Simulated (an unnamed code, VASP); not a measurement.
# InGaSbAs: VASP beside the unnamed code, part 4 of 5

Wanted: the spread between two codes on one cell, functional and k mesh. The cell is generated by rule, not measured, and may not be a known phase. The cell is taken from a series of runs on this material, whose earlier steps may have relaxed, scaled, displaced or heated it; both programs get it as it stands.

VASP 6.6.1 and the unnamed code.

So far: VASP: relaxation of cell and atoms, LDA, pair 1; the unnamed code: relaxation of cell and atoms, LDA, pair 1; Side by side; VASP: relaxation of cell and atoms, LDA, pair 2; the unnamed code: relaxation of cell and atoms, LDA, pair 2; Comparison.

## (8) VASP: zone-centre phonons, LDA

Level of this step: LDA; plane waves and PAW (In_d, As, Ga_d, Sb); invented cell (VASP).

Second derivatives magnify differences that forces hide, and they need a tight electronic threshold. This pair takes another cell of the material, with 4 atoms against 12 for the pair before.

INCAR reads:

```
SYSTEM = InGaSbAs
PREC = Accurate
ENCUT = 500
EDIFF = 1E-08
NELM = 120
ISMEAR = 0
SIGMA = 0.01
LREAL = .FALSE.
ALGO = Normal
GGA = CA
NBANDS = 24
LORBIT = 11
LWAVE = .FALSE.
LCHARG = .FALSE.
ISIF = 2
ISYM = 2
IBRION = 8
LASPH = .TRUE.
GGA_COMPAT = .FALSE.
EFERMI = MIDGAP
KPAR = 2
```

POSCAR reads:

```
InGaSbAs
1.0
    4.2732702504      0.0000000000      0.0000000000
    0.0000000000      4.2377209973      0.0000000000
    0.0000000000      0.0000000000      6.0725984593
In As Ga Sb
1 1 1 1
Direct
    0.0000000000      0.0000000000      0.0181486147
    0.5000000000      0.0000000000      0.2672429197
    0.5000000000      0.5000000000      0.4842742331
    0.0000000000      0.5000000000      0.7303342323
```

KPOINTS reads:

```
Points of the shifted mesh
320
Reciprocal
 0.0625000000  0.0625000000  0.1000000000 1
 0.0625000000  0.0625000000  0.3000000000 1
 0.0625000000  0.0625000000  0.5000000000 1
 0.0625000000  0.0625000000  0.7000000000 1
 0.0625000000  0.0625000000  0.9000000000 1
 0.0625000000  0.1875000000  0.1000000000 1
 0.0625000000  0.1875000000  0.3000000000 1
 0.0625000000  0.1875000000  0.5000000000 1
 0.0625000000  0.1875000000  0.7000000000 1
 0.0625000000  0.1875000000  0.9000000000 1
 0.0625000000  0.3125000000  0.1000000000 1
 0.0625000000  0.3125000000  0.3000000000 1
 0.0625000000  0.3125000000  0.5000000000 1
 0.0625000000  0.3125000000  0.7000000000 1
 0.0625000000  0.3125000000  0.9000000000 1
 0.0625000000  0.4375000000  0.1000000000 1
 0.0625000000  0.4375000000  0.3000000000 1
 0.0625000000  0.4375000000  0.5000000000 1
 0.0625000000  0.4375000000  0.7000000000 1
 0.0625000000  0.4375000000  0.9000000000 1
 0.0625000000  0.5625000000  0.1000000000 1
 0.0625000000  0.5625000000  0.3000000000 1
 0.0625000000  0.5625000000  0.5000000000 1
 0.0625000000  0.5625000000  0.7000000000 1
 0.0625000000  0.5625000000  0.9000000000 1
 0.0625000000  0.6875000000  0.1000000000 1
 0.0625000000  0.6875000000  0.3000000000 1
 0.0625000000  0.6875000000  0.5000000000 1
 0.0625000000  0.6875000000  0.7000000000 1
 0.0625000000  0.6875000000  0.9000000000 1
 0.0625000000  0.8125000000  0.1000000000 1
 0.0625000000  0.8125000000  0.3000000000 1
 0.0625000000  0.8125000000  0.5000000000 1
 0.0625000000  0.8125000000  0.7000000000 1
 0.0625000000  0.8125000000  0.9000000000 1
 0.0625000000  0.9375000000  0.1000000000 1
 0.0625000000  0.9375000000  0.3000000000 1
 0.0625000000  0.9375000000  0.5000000000 1
 0.0625000000  0.9375000000  0.7000000000 1
 0.0625000000  0.9375000000  0.9000000000 1
 0.1875000000  0.0625000000  0.1000000000 1
 0.1875000000  0.0625000000  0.3000000000 1
 0.1875000000  0.0625000000  0.5000000000 1
 0.1875000000  0.0625000000  0.7000000000 1
 0.1875000000  0.0625000000  0.9000000000 1
 0.1875000000  0.1875000000  0.1000000000 1
 0.1875000000  0.1875000000  0.3000000000 1
 0.1875000000  0.1875000000  0.5000000000 1
 0.1875000000  0.1875000000  0.7000000000 1
 0.1875000000  0.1875000000  0.9000000000 1
 0.1875000000  0.3125000000  0.1000000000 1
 0.1875000000  0.3125000000  0.3000000000 1
 0.1875000000  0.3125000000  0.5000000000 1
 0.1875000000  0.3125000000  0.7000000000 1
 0.1875000000  0.3125000000  0.9000000000 1
 0.1875000000  0.4375000000  0.1000000000 1
 0.1875000000  0.4375000000  0.3000000000 1
 0.1875000000  0.4375000000  0.5000000000 1
 0.1875000000  0.4375000000  0.7000000000 1
 0.1875000000  0.4375000000  0.9000000000 1
 0.1875000000  0.5625000000  0.1000000000 1
 0.1875000000  0.5625000000  0.3000000000 1
 0.1875000000  0.5625000000  0.5000000000 1
 0.1875000000  0.5625000000  0.7000000000 1
 0.1875000000  0.5625000000  0.9000000000 1
 0.1875000000  0.6875000000  0.1000000000 1
 0.1875000000  0.6875000000  0.3000000000 1
 0.1875000000  0.6875000000  0.5000000000 1
 0.1875000000  0.6875000000  0.7000000000 1
 0.1875000000  0.6875000000  0.9000000000 1
 0.1875000000  0.8125000000  0.1000000000 1
 0.1875000000  0.8125000000  0.3000000000 1
 0.1875000000  0.8125000000  0.5000000000 1
 0.1875000000  0.8125000000  0.7000000000 1
 0.1875000000  0.8125000000  0.9000000000 1
 0.1875000000  0.9375000000  0.1000000000 1
 0.1875000000  0.9375000000  0.3000000000 1
 0.1875000000  0.9375000000  0.5000000000 1
 0.1875000000  0.9375000000  0.7000000000 1
 0.1875000000  0.9375000000  0.9000000000 1
 0.3125000000  0.0625000000  0.1000000000 1
 0.3125000000  0.0625000000  0.3000000000 1
 0.3125000000  0.0625000000  0.5000000000 1
 0.3125000000  0.0625000000  0.7000000000 1
 0.3125000000  0.0625000000  0.9000000000 1
 0.3125000000  0.1875000000  0.1000000000 1
 0.3125000000  0.1875000000  0.3000000000 1
 0.3125000000  0.1875000000  0.5000000000 1
 0.3125000000  0.1875000000  0.7000000000 1
 0.3125000000  0.1875000000  0.9000000000 1
 0.3125000000  0.3125000000  0.1000000000 1
 0.3125000000  0.3125000000  0.3000000000 1
 0.3125000000  0.3125000000  0.5000000000 1
 0.3125000000  0.3125000000  0.7000000000 1
 0.3125000000  0.3125000000  0.9000000000 1
 0.3125000000  0.4375000000  0.1000000000 1
 0.3125000000  0.4375000000  0.3000000000 1
 0.3125000000  0.4375000000  0.5000000000 1
 0.3125000000  0.4375000000  0.7000000000 1
 0.3125000000  0.4375000000  0.9000000000 1
 0.3125000000  0.5625000000  0.1000000000 1
 0.3125000000  0.5625000000  0.3000000000 1
 0.3125000000  0.5625000000  0.5000000000 1
 0.3125000000  0.5625000000  0.7000000000 1
 0.3125000000  0.5625000000  0.9000000000 1
 0.3125000000  0.6875000000  0.1000000000 1
 0.3125000000  0.6875000000  0.3000000000 1
 0.3125000000  0.6875000000  0.5000000000 1
 0.3125000000  0.6875000000  0.7000000000 1
 0.3125000000  0.6875000000  0.9000000000 1
 0.3125000000  0.8125000000  0.1000000000 1
 0.3125000000  0.8125000000  0.3000000000 1
 0.3125000000  0.8125000000  0.5000000000 1
 0.3125000000  0.8125000000  0.7000000000 1
 0.3125000000  0.8125000000  0.9000000000 1
 0.3125000000  0.9375000000  0.1000000000 1
 0.3125000000  0.9375000000  0.3000000000 1
 0.3125000000  0.9375000000  0.5000000000 1
 0.3125000000  0.9375000000  0.7000000000 1
 0.3125000000  0.9375000000  0.9000000000 1
 0.4375000000  0.0625000000  0.1000000000 1
 0.4375000000  0.0625000000  0.3000000000 1
 0.4375000000  0.0625000000  0.5000000000 1
 0.4375000000  0.0625000000  0.7000000000 1
 0.4375000000  0.0625000000  0.9000000000 1
 0.4375000000  0.1875000000  0.1000000000 1
 0.4375000000  0.1875000000  0.3000000000 1
 0.4375000000  0.1875000000  0.5000000000 1
 0.4375000000  0.1875000000  0.7000000000 1
 0.4375000000  0.1875000000  0.9000000000 1
 0.4375000000  0.3125000000  0.1000000000 1
 0.4375000000  0.3125000000  0.3000000000 1
 0.4375000000  0.3125000000  0.5000000000 1
 0.4375000000  0.3125000000  0.7000000000 1
 0.4375000000  0.3125000000  0.9000000000 1
 0.4375000000  0.4375000000  0.1000000000 1
 0.4375000000  0.4375000000  0.3000000000 1
 0.4375000000  0.4375000000  0.5000000000 1
 0.4375000000  0.4375000000  0.7000000000 1
 0.4375000000  0.4375000000  0.9000000000 1
 0.4375000000  0.5625000000  0.1000000000 1
 0.4375000000  0.5625000000  0.3000000000 1
 0.4375000000  0.5625000000  0.5000000000 1
 0.4375000000  0.5625000000  0.7000000000 1
 0.4375000000  0.5625000000  0.9000000000 1
 0.4375000000  0.6875000000  0.1000000000 1
 0.4375000000  0.6875000000  0.3000000000 1
 0.4375000000  0.6875000000  0.5000000000 1
 0.4375000000  0.6875000000  0.7000000000 1
 0.4375000000  0.6875000000  0.9000000000 1
 0.4375000000  0.8125000000  0.1000000000 1
 0.4375000000  0.8125000000  0.3000000000 1
 0.4375000000  0.8125000000  0.5000000000 1
 0.4375000000  0.8125000000  0.7000000000 1
 0.4375000000  0.8125000000  0.9000000000 1
 0.4375000000  0.9375000000  0.1000000000 1
 0.4375000000  0.9375000000  0.3000000000 1
 0.4375000000  0.9375000000  0.5000000000 1
 0.4375000000  0.9375000000  0.7000000000 1
 0.4375000000  0.9375000000  0.9000000000 1
 0.5625000000  0.0625000000  0.1000000000 1
 0.5625000000  0.0625000000  0.3000000000 1
 0.5625000000  0.0625000000  0.5000000000 1
 0.5625000000  0.0625000000  0.7000000000 1
 0.5625000000  0.0625000000  0.9000000000 1
 0.5625000000  0.1875000000  0.1000000000 1
 0.5625000000  0.1875000000  0.3000000000 1
 0.5625000000  0.1875000000  0.5000000000 1
 0.5625000000  0.1875000000  0.7000000000 1
 0.5625000000  0.1875000000  0.9000000000 1
 0.5625000000  0.3125000000  0.1000000000 1
 0.5625000000  0.3125000000  0.3000000000 1
 0.5625000000  0.3125000000  0.5000000000 1
 0.5625000000  0.3125000000  0.7000000000 1
 0.5625000000  0.3125000000  0.9000000000 1
 0.5625000000  0.4375000000  0.1000000000 1
 0.5625000000  0.4375000000  0.3000000000 1
 0.5625000000  0.4375000000  0.5000000000 1
 0.5625000000  0.4375000000  0.7000000000 1
 0.5625000000  0.4375000000  0.9000000000 1
 0.5625000000  0.5625000000  0.1000000000 1
 0.5625000000  0.5625000000  0.3000000000 1
 0.5625000000  0.5625000000  0.5000000000 1
 0.5625000000  0.5625000000  0.7000000000 1
 0.5625000000  0.5625000000  0.9000000000 1
 0.5625000000  0.6875000000  0.1000000000 1
 0.5625000000  0.6875000000  0.3000000000 1
 0.5625000000  0.6875000000  0.5000000000 1
 0.5625000000  0.6875000000  0.7000000000 1
 0.5625000000  0.6875000000  0.9000000000 1
 0.5625000000  0.8125000000  0.1000000000 1
 0.5625000000  0.8125000000  0.3000000000 1
 0.5625000000  0.8125000000  0.5000000000 1
 0.5625000000  0.8125000000  0.7000000000 1
 0.5625000000  0.8125000000  0.9000000000 1
 0.5625000000  0.9375000000  0.1000000000 1
 0.5625000000  0.9375000000  0.3000000000 1
 0.5625000000  0.9375000000  0.5000000000 1
 0.5625000000  0.9375000000  0.7000000000 1
 0.5625000000  0.9375000000  0.9000000000 1
 0.6875000000  0.0625000000  0.1000000000 1
 0.6875000000  0.0625000000  0.3000000000 1
 0.6875000000  0.0625000000  0.5000000000 1
 0.6875000000  0.0625000000  0.7000000000 1
 0.6875000000  0.0625000000  0.9000000000 1
 0.6875000000  0.1875000000  0.1000000000 1
 0.6875000000  0.1875000000  0.3000000000 1
 0.6875000000  0.1875000000  0.5000000000 1
 0.6875000000  0.1875000000  0.7000000000 1
 0.6875000000  0.1875000000  0.9000000000 1
 0.6875000000  0.3125000000  0.1000000000 1
 0.6875000000  0.3125000000  0.3000000000 1
 0.6875000000  0.3125000000  0.5000000000 1
 0.6875000000  0.3125000000  0.7000000000 1
 0.6875000000  0.3125000000  0.9000000000 1
 0.6875000000  0.4375000000  0.1000000000 1
 0.6875000000  0.4375000000  0.3000000000 1
 0.6875000000  0.4375000000  0.5000000000 1
 0.6875000000  0.4375000000  0.7000000000 1
 0.6875000000  0.4375000000  0.9000000000 1
 0.6875000000  0.5625000000  0.1000000000 1
 0.6875000000  0.5625000000  0.3000000000 1
 0.6875000000  0.5625000000  0.5000000000 1
 0.6875000000  0.5625000000  0.7000000000 1
 0.6875000000  0.5625000000  0.9000000000 1
 0.6875000000  0.6875000000  0.1000000000 1
 0.6875000000  0.6875000000  0.3000000000 1
 0.6875000000  0.6875000000  0.5000000000 1
 0.6875000000  0.6875000000  0.7000000000 1
 0.6875000000  0.6875000000  0.9000000000 1
 0.6875000000  0.8125000000  0.1000000000 1
 0.6875000000  0.8125000000  0.3000000000 1
 0.6875000000  0.8125000000  0.5000000000 1
 0.6875000000  0.8125000000  0.7000000000 1
 0.6875000000  0.8125000000  0.9000000000 1
 0.6875000000  0.9375000000  0.1000000000 1
 0.6875000000  0.9375000000  0.3000000000 1
 0.6875000000  0.9375000000  0.5000000000 1
 0.6875000000  0.9375000000  0.7000000000 1
 0.6875000000  0.9375000000  0.9000000000 1
 0.8125000000  0.0625000000  0.1000000000 1
 0.8125000000  0.0625000000  0.3000000000 1
 0.8125000000  0.0625000000  0.5000000000 1
 0.8125000000  0.0625000000  0.7000000000 1
 0.8125000000  0.0625000000  0.9000000000 1
 0.8125000000  0.1875000000  0.1000000000 1
 0.8125000000  0.1875000000  0.3000000000 1
 0.8125000000  0.1875000000  0.5000000000 1
 0.8125000000  0.1875000000  0.7000000000 1
 0.8125000000  0.1875000000  0.9000000000 1
 0.8125000000  0.3125000000  0.1000000000 1
 0.8125000000  0.3125000000  0.3000000000 1
 0.8125000000  0.3125000000  0.5000000000 1
 0.8125000000  0.3125000000  0.7000000000 1
 0.8125000000  0.3125000000  0.9000000000 1
 0.8125000000  0.4375000000  0.1000000000 1
 0.8125000000  0.4375000000  0.3000000000 1
 0.8125000000  0.4375000000  0.5000000000 1
 0.8125000000  0.4375000000  0.7000000000 1
 0.8125000000  0.4375000000  0.9000000000 1
 0.8125000000  0.5625000000  0.1000000000 1
 0.8125000000  0.5625000000  0.3000000000 1
 0.8125000000  0.5625000000  0.5000000000 1
 0.8125000000  0.5625000000  0.7000000000 1
 0.8125000000  0.5625000000  0.9000000000 1
 0.8125000000  0.6875000000  0.1000000000 1
 0.8125000000  0.6875000000  0.3000000000 1
 0.8125000000  0.6875000000  0.5000000000 1
 0.8125000000  0.6875000000  0.7000000000 1
 0.8125000000  0.6875000000  0.9000000000 1
 0.8125000000  0.8125000000  0.1000000000 1
 0.8125000000  0.8125000000  0.3000000000 1
 0.8125000000  0.8125000000  0.5000000000 1
 0.8125000000  0.8125000000  0.7000000000 1
 0.8125000000  0.8125000000  0.9000000000 1
 0.8125000000  0.9375000000  0.1000000000 1
 0.8125000000  0.9375000000  0.3000000000 1
 0.8125000000  0.9375000000  0.5000000000 1
 0.8125000000  0.9375000000  0.7000000000 1
 0.8125000000  0.9375000000  0.9000000000 1
 0.9375000000  0.0625000000  0.1000000000 1
 0.9375000000  0.0625000000  0.3000000000 1
 0.9375000000  0.0625000000  0.5000000000 1
 0.9375000000  0.0625000000  0.7000000000 1
 0.9375000000  0.0625000000  0.9000000000 1
 0.9375000000  0.1875000000  0.1000000000 1
 0.9375000000  0.1875000000  0.3000000000 1
 0.9375000000  0.1875000000  0.5000000000 1
 0.9375000000  0.1875000000  0.7000000000 1
 0.9375000000  0.1875000000  0.9000000000 1
 0.9375000000  0.3125000000  0.1000000000 1
 0.9375000000  0.3125000000  0.3000000000 1
 0.9375000000  0.3125000000  0.5000000000 1
 0.9375000000  0.3125000000  0.7000000000 1
 0.9375000000  0.3125000000  0.9000000000 1
 0.9375000000  0.4375000000  0.1000000000 1
 0.9375000000  0.4375000000  0.3000000000 1
 0.9375000000  0.4375000000  0.5000000000 1
 0.9375000000  0.4375000000  0.7000000000 1
 0.9375000000  0.4375000000  0.9000000000 1
 0.9375000000  0.5625000000  0.1000000000 1
 0.9375000000  0.5625000000  0.3000000000 1
 0.9375000000  0.5625000000  0.5000000000 1
 0.9375000000  0.5625000000  0.7000000000 1
 0.9375000000  0.5625000000  0.9000000000 1
 0.9375000000  0.6875000000  0.1000000000 1
 0.9375000000  0.6875000000  0.3000000000 1
 0.9375000000  0.6875000000  0.5000000000 1
 0.9375000000  0.6875000000  0.7000000000 1
 0.9375000000  0.6875000000  0.9000000000 1
 0.9375000000  0.8125000000  0.1000000000 1
 0.9375000000  0.8125000000  0.3000000000 1
 0.9375000000  0.8125000000  0.5000000000 1
 0.9375000000  0.8125000000  0.7000000000 1
 0.9375000000  0.8125000000  0.9000000000 1
 0.9375000000  0.9375000000  0.1000000000 1
 0.9375000000  0.9375000000  0.3000000000 1
 0.9375000000  0.9375000000  0.5000000000 1
 0.9375000000  0.9375000000  0.7000000000 1
 0.9375000000  0.9375000000  0.9000000000 1
```

PAW data sets: In_d, As, Ga_d and Sb (LDA family, release 64).

Run with:

```
> mpirun -np 2 vasp_std
```

The log of the run:

```text
[... set-up lines as in an earlier step ...]
 entering main loop
       N       E                     dE             d eps       ncg     rms          rms(c)
DAV:   1     0.264540324188E+03    0.26454E+03   -0.16006E+04 15360   0.175E+03
DAV:   2     0.910115162272E+01   -0.25544E+03   -0.24974E+03 16896   0.421E+02
DAV:   3    -0.171129288493E+02   -0.26214E+02   -0.25997E+02 19256   0.131E+02
DAV:   4    -0.179829567992E+02   -0.87003E+00   -0.86935E+00 18144   0.268E+01
[...]
DAV:  14    -0.176103299151E+02    0.11954E-07   -0.48147E-07 21096   0.775E-03    0.183E-03
DAV:  15    -0.176103299144E+02    0.65393E-09   -0.11304E-07 16272   0.259E-03    0.476E-04
DAV:  16    -0.176103299113E+02    0.31214E-08   -0.12332E-08 12040   0.958E-04
   1 F= -.17610330E+02 E0= -.17610330E+02  d E =0.000000E+00
 Linear response reoptimize wavefunctions to high precision
DAV:   1    -0.176103299114E+02   -0.14279E-09   -0.54136E-09 15336   0.527E-04
DAV:   2    -0.176103299115E+02   -0.42292E-10   -0.58672E-10 10360   0.228E-04
 Linear response DOF=          12
 Linear response progress:
[...]
RMM:  14    -0.285900137146E-01    0.15508E-07   -0.19158E-10 33130   0.372E-05    0.215E-04
RMM:  15    -0.285899938490E-01    0.19866E-07   -0.13165E-10 31776   0.186E-05    0.111E-04
RMM:  16    -0.285899942896E-01   -0.44063E-09   -0.17221E-10 27144   0.104E-05    0.533E-05
 first order change of Fermi-energy  -0.23876E-06
 force on displaced ion       4 direction 2 :   0.000  -8.288  -0.000
 Linear response progress:
  Degree of freedom:  12/ 12
       N       E                     dE             d eps       ncg     rms          rms(c)
RMM:   1    -0.377954500901E-01   -0.37795E-01    0.44403E-03 27220   0.144E+00
RMM:   2    -0.337834165841E-01    0.40120E-02   -0.53927E-03 29588   0.420E-01    0.100E-01
RMM:   3    -0.338425014088E-01   -0.59085E-04   -0.87898E-04 30156   0.194E-01    0.459E-02
RMM:   4    -0.338642452993E-01   -0.21744E-04   -0.18372E-04 31436   0.867E-02    0.989E-03
[...]
RMM:  14    -0.338705883173E-01    0.24332E-07   -0.13443E-10 32181   0.729E-05    0.717E-05
RMM:  15    -0.338705767162E-01    0.11601E-07   -0.22897E-10 32991   0.354E-05    0.413E-05
RMM:  16    -0.338705731737E-01    0.35424E-08   -0.66044E-11 33169   0.171E-05    0.253E-05
 first order change of Fermi-energy  -0.70645E+00
 force on displaced ion       4 direction 3 :   0.000   0.000  -9.948
 Linear response finished
```

[end of part 4 of 5]

[Lines on the potential files, build, host, timing and source positions are cut from VASP's logs without a mark.]

[Logs are printed without paths, hosts, clocks, repeated set-up lines and the standing remarks that a program may print on its own settings, such as how far it seeks lower states.]

[Hosts, paths, dates, database ids (printed as entryN), source tags and the programs' standing remarks are cut or masked in the printed files.]

[VASP runs that did not converge can be left out without a line of their own.]
